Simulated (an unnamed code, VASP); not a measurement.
**HfTe2: VASP beside the unnamed code**

Aim: how closely do two programs agree when they are given the same cell, functional and k mesh? The cell is taken from a series of runs on this material, whose earlier steps may have relaxed, scaled, displaced or heated it; both programs get it as it stands.

Main program and level: unnamed code; plane waves, with VASP 6.6.1 beside it; LDA.

### Step 1. Set-up

The cell holds 3 atoms: 1 Hf and 2 Te. Cell: a = 3.992 Å, b = 3.850 Å, c = 31.000 Å, α = 90.0°, β = 90.0°, γ = 121.2°. Vacuum lies along c.

### Step 2. VASP: zone-centre phonons, LDA

Second derivatives magnify differences that forces hide, and they need a tight electronic threshold.

Lines of VASP's logs that name or quote its potential files are left out.

Contents of INCAR:

```
SYSTEM = HfTe2
PREC = Accurate
ENCUT = 500
EDIFF = 1E-08
NELM = 120
ISMEAR = 0
SIGMA = 0.02
LREAL = .FALSE.
ALGO = Normal
GGA = PW92
NBANDS = 17
LASPH = .TRUE.
LORBIT = 11
LWAVE = .FALSE.
LCHARG = .FALSE.
ISIF = 2
IBRION = 8
GGA_COMPAT = .FALSE.
EFERMI = MIDGAP
NELMDL = -8
KPAR = 2
```

Contents of POSCAR:

```
HfTe2
1.0
    3.9920169356      0.0000000000      0.0000000000
   -1.9960084678      3.2925600749      0.0000000000
    0.0000000000      0.0000000000     31.0000000000
Hf Te
1 2
Direct
    0.3293217530      0.6586435061      0.3225806452
    0.6686724567      0.3373449135      0.3807611314
    0.6686724567      0.3373449135      0.2644001590
```

Contents of KPOINTS:

```
Automatic mesh
0
Gamma
12 12 1
0 0 0
```

The projector-augmented-wave data sets are Hf_pv and Te (LDA family, release 64).

Launch:

```
mpirun -np 2 vasp_std
```

Numbers of over 12 decimals in the logs are rounded to 6 here.

The program printed:

```text
[banner, memory and clock lines left out]
running    2 mpi-ranks, on    1 nodes
 distrk:  each k-point on    1 cores,    2 groups
 distr:  one band on    1 cores,    1 groups

 POSCAR found type information on POSCAR HfTe
 POSCAR found :  2 types and       3 ions
|                                                                             |
|               ----> ADVICE to this user running VASP <----                  |
|                                                                             |
|     You enforced a specific xc type in the INCAR file but a different       |
|     [... a line on the potential file left out ...]
|     I HOPE YOU KNOW WHAT YOU ARE DOING!                                     |
|                                                                             |

 LDA part: xc-table for (Slater(with rela. corr.)+PW92), standard interpolation
 POSCAR, INCAR and KPOINTS ok, starting setup
 FFT: planning ... GRIDC
 FFT: planning ... GRID_SOFT
 FFT: planning ... GRID
 WAVECAR not read
 entering main loop
       N       E                     dE             d eps       ncg     rms          rms(c)
DAV:   1     0.920340265003E+02    0.92034E+02   -0.85028E+03  1846   0.861E+02
DAV:   2    -0.111812185327E+02   -0.10322E+03   -0.10107E+03  1979   0.146E+02
DAV:   3    -0.208750118507E+02   -0.96938E+01   -0.96462E+01  2213   0.443E+01
DAV:   4    -0.211111456224E+02   -0.23613E+00   -0.23589E+00  2358   0.764E+00
DAV:   5    -0.211138380432E+02   -0.26924E-02   -0.26914E-02  2285   0.872E-01
DAV:   6    -0.211139174761E+02   -0.79433E-04   -0.79430E-04  2353   0.107E-01
DAV:   7    -0.211139188141E+02   -0.13381E-05   -0.13380E-05  2309   0.151E-02
DAV:   8    -0.211139188508E+02   -0.36690E-07   -0.36567E-07  2330   0.198E-03    0.413E+01
DAV:   9    -0.201720553787E+02    0.94186E+00   -0.33841E+00  1595   0.764E+00    0.301E+01
DAV:  10    -0.201589770368E+02    0.13078E-01   -0.17655E+00  1834   0.638E+00    0.119E+01
DAV:  11    -0.200550705112E+02    0.10391E+00   -0.43105E-01  1805   0.291E+00    0.834E-01
DAV:  12    -0.200539574847E+02    0.11130E-02   -0.36947E-02  1928   0.911E-01    0.946E-01
DAV:  13    -0.200541018726E+02   -0.14439E-03   -0.58008E-03  1761   0.373E-01    0.376E-01
DAV:  14    -0.200540542408E+02    0.47632E-04   -0.82872E-04  1708   0.146E-01    0.233E-01
[...]
DAV:  26    -0.200547542597E+02   -0.19383E-05   -0.46654E-08  1611   0.740E-04    0.915E-04
DAV:  27    -0.200547545440E+02   -0.28431E-06   -0.18444E-09  1615   0.234E-04    0.405E-04
DAV:  28    -0.200547555533E+02   -0.10093E-05   -0.11768E-08  1271   0.246E-04    0.306E-04
DAV:  29    -0.200547558516E+02   -0.29826E-06   -0.24396E-09  1491   0.163E-04    0.454E-04
DAV:  30    -0.200547560202E+02   -0.16865E-06   -0.20522E-10  1377   0.872E-05    0.250E-04
DAV:  31    -0.200547561034E+02   -0.83230E-07    0.19108E-10  1396   0.609E-05    0.113E-04
DAV:  32    -0.200547561357E+02   -0.32240E-07    0.60730E-10  1276   0.436E-05    0.213E-05
DAV:  33    -0.200547561456E+02   -0.99258E-08    0.74934E-10  1130   0.249E-05
   1 F= -.20054756E+02 E0= -.20054756E+02  d E =-.105868E-10
 Linear response reoptimize wavefunctions to high precision
DAV:   1    -0.200547561487E+02   -0.30641E-08    0.79689E-10  1436   0.120E-05
DAV:   2    -0.200547561486E+02    0.54570E-10    0.80525E-10   797   0.424E-06
 Linear response DOF=           6
 Linear response progress:
  Degree of freedom:   1/  6
       N       E                     dE             d eps       ncg     rms          rms(c)
RMM:   1    -0.212746548355E+00   -0.21275E+00    0.47639E+00  2727   0.128E+01
RMM:   2    -0.221640162117E+00   -0.88936E-02   -0.38829E-02  3838   0.122E+00    0.564E-01
RMM:   3    -0.221411761202E+00    0.22840E-03   -0.22872E-03  5344   0.220E-01    0.264E-01
RMM:   4    -0.221157630012E+00    0.25413E-03   -0.20588E-04  5482   0.646E-02    0.167E-01
RMM:   5    -0.220947529547E+00    0.21010E-03   -0.32130E-05  5487   0.310E-02    0.216E-02
RMM:   6    -0.220925542421E+00    0.21987E-04   -0.67718E-07  5708   0.955E-03    0.520E-03
RMM:   7    -0.220925467550E+00    0.74871E-07    0.16635E-07  5811   0.317E-03    0.404E-03
RMM:   8    -0.220924127993E+00    0.13396E-05    0.35552E-06  5815   0.123E-03    0.138E-03
RMM:   9    -0.220923002821E+00    0.11252E-05    0.21658E-06  6024   0.587E-04    0.168E-04
RMM:  10    -0.220922896242E+00    0.10658E-06    0.11424E-06  5921   0.271E-04    0.539E-05
RMM:  11    -0.220922775267E+00    0.12098E-06    0.50319E-07  6080   0.146E-04    0.599E-05
RMM:  12    -0.220922731194E+00    0.44072E-07    0.40188E-07  6069   0.849E-05    0.496E-05
RMM:  13    -0.220922697946E+00    0.33248E-07    0.20640E-07  6059   0.518E-05    0.293E-05
RMM:  14    -0.220922616830E+00    0.81116E-07    0.15497E-07  5885   0.383E-05    0.389E-05
RMM:  15    -0.220922665352E+00   -0.48522E-07    0.81335E-08  5576   0.235E-05    0.150E-05
RMM:  16    -0.220922668197E+00   -0.28446E-08    0.59360E-08  4731   0.129E-05    0.166E-05
 first order change of Fermi-energy   0.34163E-03
 force on displaced ion       1 direction 1 :  -7.047  -0.006   0.000
 Linear response progress:
  Degree of freedom:   2/  6
       N       E                     dE             d eps       ncg     rms          rms(c)
RMM:   1    -0.211698772609E+00   -0.21170E+00    0.47768E+00  1572   0.129E+01
[...]
RMM:   5    -0.262280408807E+00    0.21354E-03   -0.43328E-05  3232   0.433E-02    0.927E-02
RMM:   6    -0.262160239915E+00    0.12017E-03    0.72756E-05  2939   0.303E-02    0.946E-03
RMM:   7    -0.262203475066E+00   -0.43235E-04   -0.24908E-04  3333   0.100E-02    0.955E-03
RMM:   8    -0.262182759973E+00    0.20715E-04   -0.50715E-06  3391   0.423E-03    0.977E-03
RMM:   9    -0.262188601873E+00   -0.58419E-05    0.15893E-05  2970   0.374E-03    0.339E-03
RMM:  10    -0.262187531717E+00    0.10702E-05    0.17833E-05  3178   0.201E-03    0.384E-03
RMM:  11    -0.262187474522E+00    0.57196E-07    0.73650E-06  3450   0.102E-03    0.119E-03
RMM:  12    -0.262185661074E+00    0.18134E-05    0.80879E-06  2903   0.928E-04    0.353E-03
RMM:  13    -0.262185915667E+00   -0.25459E-06    0.74940E-06  2934   0.521E-04    0.200E-03
RMM:  14    -0.262186019387E+00   -0.10372E-06    0.45572E-06  3117   0.293E-04    0.998E-04
RMM:  15    -0.262185863918E+00    0.15547E-06    0.29140E-06  2935   0.229E-04    0.591E-04
RMM:  16    -0.262185898920E+00   -0.35002E-07    0.16824E-06  3248   0.127E-04    0.798E-05
RMM:  17    -0.262185840616E+00    0.58304E-07    0.10840E-06  3210   0.745E-05    0.202E-04
RMM:  18    -0.262185752027E+00    0.88589E-07    0.68506E-07  3116   0.633E-05    0.265E-05
RMM:  19    -0.262185768848E+00   -0.16821E-07    0.25638E-07  3216   0.308E-05    0.182E-05
RMM:  20    -0.262185768190E+00    0.65818E-09    0.14654E-07  2909   0.227E-05    0.314E-05
RMM:  21    -0.262185779007E+00   -0.10817E-07    0.97310E-08  2892   0.187E-05    0.304E-06
RMM:  22    -0.262185775231E+00    0.37761E-08    0.87413E-08  2797   0.859E-06    0.161E-06
 first order change of Fermi-energy   0.96177E-04
 force on displaced ion       1 direction 3 :   0.000  -0.002 -11.399
 Linear response progress:
  Degree of freedom:   4/  6
       N       E                     dE             d eps       ncg     rms          rms(c)
RMM:   1    -0.444146524147E-01   -0.44415E-01    0.45474E-02  6185   0.103E+00
RMM:   2    -0.451776371126E-01   -0.76298E-03   -0.21854E-03  4622   0.243E-01    0.264E-01
RMM:   3    -0.452637384621E-01   -0.86101E-04   -0.27867E-04  4371   0.890E-02    0.165E-01
RMM:   4    -0.454728623083E-01   -0.20912E-03   -0.10418E-04  4210   0.528E-02    0.861E-03
RMM:   5    -0.454587583489E-01    0.14104E-04   -0.54619E-06  4662   0.136E-02    0.502E-03
RMM:   6    -0.454456908080E-01    0.13068E-04   -0.84728E-07  4578   0.498E-03    0.305E-03
RMM:   7    -0.454437367126E-01    0.19541E-05   -0.68163E-08  4798   0.142E-03    0.149E-03
RMM:   8    -0.454429985723E-01    0.73814E-06    0.41350E-09  5027   0.464E-04    0.390E-04
RMM:   9    -0.454433366388E-01   -0.33807E-06   -0.24052E-09  4892   0.166E-04    0.141E-04
RMM:  10    -0.454433781549E-01   -0.41516E-07   -0.73321E-10  4947   0.483E-05    0.350E-05
RMM:  11    -0.454433577698E-01    0.20385E-07    0.11843E-09  4837   0.144E-05    0.282E-05
RMM:  12    -0.454433242887E-01    0.33481E-07   -0.40569E-09  4274   0.110E-05    0.741E-06
RMM:  13    -0.454433270226E-01   -0.27339E-08    0.28082E-10  4633   0.339E-06    0.108E-06
 first order change of Fermi-energy  -0.20170E-03
 force on displaced ion       2 direction 1 :  -2.514   0.021  -0.003
 Linear response progress:
  Degree of freedom:   5/  6
       N       E                     dE             d eps       ncg     rms          rms(c)
RMM:   1    -0.434893701795E-01   -0.43489E-01    0.41627E-02  3568   0.101E+00
RMM:   2    -0.443698843091E-01   -0.88051E-03   -0.20920E-03  2715   0.238E-01    0.256E-01
RMM:   3    -0.444659834102E-01   -0.96099E-04   -0.24485E-04  2507   0.838E-02    0.157E-01
RMM:   4    -0.446870884047E-01   -0.22110E-03   -0.99305E-05  2453   0.514E-02    0.808E-03
RMM:   5    -0.446745459749E-01    0.12542E-04   -0.47545E-06  2713   0.130E-02    0.474E-03
RMM:   6    -0.446637243257E-01    0.10822E-04   -0.73799E-07  2654   0.468E-03    0.288E-03
RMM:   7    -0.446610013326E-01    0.27230E-05   -0.11911E-07  2875   0.140E-03    0.168E-03
RMM:   8    -0.446608807390E-01    0.12059E-06   -0.96494E-09  2826   0.495E-04    0.485E-04
RMM:   9    -0.446609221142E-01   -0.41375E-07   -0.67185E-09  2787   0.159E-04    0.960E-05
RMM:  10    -0.446610661775E-01   -0.14406E-06    0.87446E-09  2765   0.750E-05    0.289E-05
RMM:  11    -0.446610331418E-01    0.33036E-07    0.20434E-09  2700   0.279E-05    0.316E-05
RMM:  12    -0.446610049584E-01    0.28183E-07    0.68428E-10  2594   0.185E-05    0.621E-06
RMM:  13    -0.446610141506E-01   -0.91922E-08   -0.34557E-10  2555   0.208E-05    0.651E-06
 first order change of Fermi-energy   0.37844E+00
 force on displaced ion       2 direction 2 :  -0.000  -1.894  -0.260
 Linear response progress:
  Degree of freedom:   6/  6
       N       E                     dE             d eps       ncg     rms          rms(c)
RMM:   1    -0.798470859476E-01   -0.79847E-01    0.61147E-02  3513   0.106E+00
RMM:   2    -0.797429353160E-01    0.10415E-03   -0.24740E-03  2786   0.255E-01    0.409E-01
RMM:   3    -0.795260106865E-01    0.21692E-03   -0.48803E-04  2474   0.105E-01    0.232E-01
RMM:   4    -0.794773023010E-01    0.48708E-04   -0.13347E-04  2420   0.520E-02    0.710E-02
RMM:   5    -0.794672165158E-01    0.10086E-04   -0.23459E-05  2543   0.237E-02    0.151E-02
RMM:   6    -0.794594312542E-01    0.77853E-05   -0.16879E-06  2616   0.731E-03    0.795E-03
RMM:   7    -0.794561405222E-01    0.32907E-05   -0.74089E-07  2666   0.345E-03    0.250E-03
RMM:   8    -0.794578315876E-01   -0.16911E-05   -0.16908E-07  2600   0.130E-03    0.193E-03
RMM:   9    -0.794595527417E-01   -0.17212E-05   -0.10216E-07  2710   0.789E-04    0.487E-04
RMM:  10    -0.794600686416E-01   -0.51590E-06   -0.15733E-08  2605   0.389E-04    0.208E-04
RMM:  11    -0.794608443692E-01   -0.77573E-06   -0.26112E-08  2635   0.336E-04    0.102E-04
RMM:  12    -0.794616393312E-01   -0.79496E-06   -0.44434E-08  2649   0.352E-04    0.115E-04
RMM:  13    -0.794620117218E-01   -0.37239E-06   -0.12302E-08  2802   0.218E-04    0.392E-05
RMM:  14    -0.794622091014E-01   -0.19738E-06   -0.79366E-09  2792   0.121E-04    0.259E-05
RMM:  15    -0.794622415369E-01   -0.32435E-07   -0.92413E-09  2791   0.763E-05    0.247E-05
RMM:  16    -0.794622533254E-01   -0.11789E-07   -0.89439E-09  2789   0.403E-05    0.114E-05
RMM:  17    -0.794622544592E-01   -0.11338E-08   -0.12696E-08  2779   0.318E-05    0.158E-05
 first order change of Fermi-energy   0.85968E+00
 force on displaced ion       2 direction 3 :   0.000  -0.220  -8.767
 Linear response finished
```

Parts of OUTCAR (step 2):

```text
ion  position               nearest neighbor table
   1  0.329  0.659  0.323-   2 2.87   3 2.87   2 2.89   3 2.89   2 2.89   3 2.89
   2  0.669  0.337  0.381-   1 2.87   1 2.89   1 2.89   3 3.61
   3  0.669  0.337  0.264-   1 2.87   1 2.89   1 2.89   2 3.61

  LATTYP: Found a base centered orthorhombic cell.
 ALAT       =     3.9920169356
 B/A-ratio  =     1.6495721977
 C/A-ratio  =     7.7654981179

 Subroutine GETGRP returns: Found  4 space group operations
 (whereof  2 operations were pure point group operations)

The static configuration has the point symmetry C_1h.
 The point group associated with its full space group is C_2v.

 Found     43 irreducible k-points:

   k-points           NKPTS =     43   k-points in BZ     NKDIM =     43   number of bands    NBANDS=     17

   dimension x,y,z NGX =    30 NGY =   28 NGZ =  240
   dimension x,y,z NGXF=    60 NGYF=   56 NGZF=  480

   ENCUT  =  500.0 eV  36.75 Ry    6.06 a.u.   7.28  7.02 56.52*2*pi/ulx,y,z

   NELECT =      22.0000    total number of electrons

 k-points in reciprocal lattice and weights: Automatic mesh
   0.00000000  0.00000000  0.00000000       0.007
   0.08333333 -0.00000000  0.00000000       0.028
   0.16666667 -0.00000000  0.00000000       0.028
   0.25000000 -0.00000000  0.00000000       0.028
   0.33333333 -0.00000000  0.00000000       0.028
   0.41666667 -0.00000000  0.00000000       0.028
   0.50000000 -0.00000000  0.00000000       0.014
   0.00000000  0.08333333  0.00000000       0.014
   0.08333333  0.08333333  0.00000000       0.028
[...]
0.16666667  0.41666667  0.00000000       0.014
   0.00000000  0.50000000  0.00000000       0.007

 average (electrostatic) potential at core
       1 -46.3308       2 -97.5132       3 -97.5132

  Total       -2.3542660     -0.9544526      0.0365268      0.0000000      0.0000000      0.0000000
  in kB       -9.2571720     -3.7529880      0.1436265      0.0000000      0.0000000      0.0000000
  external PRESSURE =      -4.2888445 kB  Pullay stress =       0.0000000 kB

  energy-cutoff  :      500.00
  volume of cell :      407.46
      direct lattice vectors                 reciprocal lattice vectors
     3.992016936  0.000000000  0.000000000     0.250499939  0.151857518  0.000000000
    -1.996008468  3.292560075  0.000000000     0.000000000  0.303715035  0.000000000
     0.000000000  0.000000000 31.000000000     0.000000000  0.000000000  0.032258065

 POSITION                                       TOTAL-FORCE (eV/Angst)
 -----------------------------------------------------------------------------------
     -0.00000      2.16862     10.00000         0.000000     -0.002153      0.000000
      1.99601      1.11073     11.80360        -0.000000      0.001076      0.012047
      1.99601      1.11073      8.19640        -0.000000      0.001076     -0.012047
 -----------------------------------------------------------------------------------
    total drift:                                0.000002     -0.000310     -0.000013

 Eigenvectors and eigenvalues of the dynamical matrix
 ----------------------------------------------------

   1 f  =    5.152457 THz    32.373844 2PiTHz  171.867478 cm-1    21.308842 meV
             X         Y         Z           dx          dy          dz
     -0.000000  2.168623 10.000000     0.000000   -0.000000   -0.766735
      1.996008  1.110728 11.803595    -0.000000    0.021268    0.453438
      1.996008  1.110728  8.196405    -0.000000   -0.021268    0.453438

   2 f  =    4.766116 THz    29.946393 2PiTHz  158.980532 cm-1    19.711065 meV
             X         Y         Z           dx          dy          dz
     -0.000000  2.168623 10.000000     0.000000   -0.056221    0.000000
      1.996008  1.110728 11.803595    -0.000000    0.033567    0.705190
      1.996008  1.110728  8.196405    -0.000000    0.033567   -0.705190

   3 f  =    4.050580 THz    25.450547 2PiTHz  135.112819 cm-1    16.751847 meV
             X         Y         Z           dx          dy          dz
     -0.000000  2.168623 10.000000    -0.766902    0.000000   -0.000000
      1.996008  1.110728 11.803595     0.453796   -0.000000   -0.000000
      1.996008  1.110728  8.196405     0.453796   -0.000000   -0.000000

   4 f  =    3.680234 THz    23.123591 2PiTHz  122.759388 cm-1    15.220218 meV
             X         Y         Z           dx          dy          dz
     -0.000000  2.168623 10.000000    -0.000000   -0.764797    0.000000
      1.996008  1.110728 11.803595     0.000000    0.452588   -0.052030
      1.996008  1.110728  8.196405     0.000000    0.452588    0.052030

   5 f  =    1.694955 THz    10.649718 2PiTHz   56.537620 cm-1     7.009768 meV
             X         Y         Z           dx          dy          dz
     -0.000000  2.168623 10.000000     0.000000    0.000000   -0.000000
      1.996008  1.110728 11.803595     0.707107   -0.000000    0.000000
      1.996008  1.110728  8.196405    -0.707107    0.000000    0.000000

   6 f  =    1.278084 THz     8.030438 2PiTHz   42.632290 cm-1     5.285728 meV
             X         Y         Z           dx          dy          dz
     -0.000000  2.168623 10.000000    -0.000000    0.000000   -0.024003
      1.996008  1.110728 11.803595    -0.000000   -0.706786    0.012857
      1.996008  1.110728  8.196405     0.000000    0.706786    0.012857

   7 f/i=    0.001237 THz     0.007773 2PiTHz    0.041268 cm-1     0.005117 meV
             X         Y         Z           dx          dy          dz
     -0.000000  2.168623 10.000000     0.641765   -0.000000   -0.000000
      1.996008  1.110728 11.803595     0.542281   -0.000000   -0.000000
      1.996008  1.110728  8.196405     0.542281   -0.000000   -0.000000

   8 f/i=    0.001858 THz     0.011676 2PiTHz    0.061985 cm-1     0.007685 meV
             X         Y         Z           dx          dy          dz
     -0.000000  2.168623 10.000000     0.000000    0.000000    0.641515
      1.996008  1.110728 11.803595     0.000000   -0.001026    0.542428
      1.996008  1.110728  8.196405     0.000000    0.001026    0.542428

   9 f/i=    0.002088 THz     0.013120 2PiTHz    0.069651 cm-1     0.008636 meV
             X         Y         Z           dx          dy          dz
     -0.000000  2.168623 10.000000     0.000000    0.641813   -0.000000
      1.996008  1.110728 11.803595     0.000000    0.542252   -0.000228
      1.996008  1.110728  8.196405     0.000000    0.542252    0.000228

 ELASTIC MODULI CONTR FROM IONIC RELAXATION (kBar)
 Direction    XX          YY          ZZ          XY          YZ          ZX
 --------------------------------------------------------------------------------
 XX         -38.4384     -8.0172    -90.6079     -0.0000     -0.0000      0.0000
 YY          -8.0172    -53.8690    -87.0930      0.0000      0.0000      0.0000
 ZZ         -90.6079    -87.0930   -302.6791      0.0000     -0.0000      0.0000
 XY          -0.0000      0.0000      0.0000    -10.5000     -0.0000      0.0000
 YZ          -0.0000      0.0000     -0.0000     -0.0000    -17.6242     -0.0000
 ZX           0.0000      0.0000      0.0000      0.0000     -0.0000    -32.6150
 --------------------------------------------------------------------------------
```

Harder data sets than Hf_pv exist (the GW ones), and pressures, volumes and forces can shift noticeably with them.

(Part 1 of 2 ends here.)

[Lines on the potential files, build, host, timing and source positions are cut from VASP's logs without a mark.]

[Logs are printed without paths, hosts, clocks, repeated set-up lines and the standing remarks that a program may print on its own settings, such as how far it seeks lower states.]

[Hosts, paths, dates, database ids (printed as entryN), source tags and the programs' standing remarks are cut or masked in the printed files.]

[VASP runs that did not converge can be left out without a line of their own.]
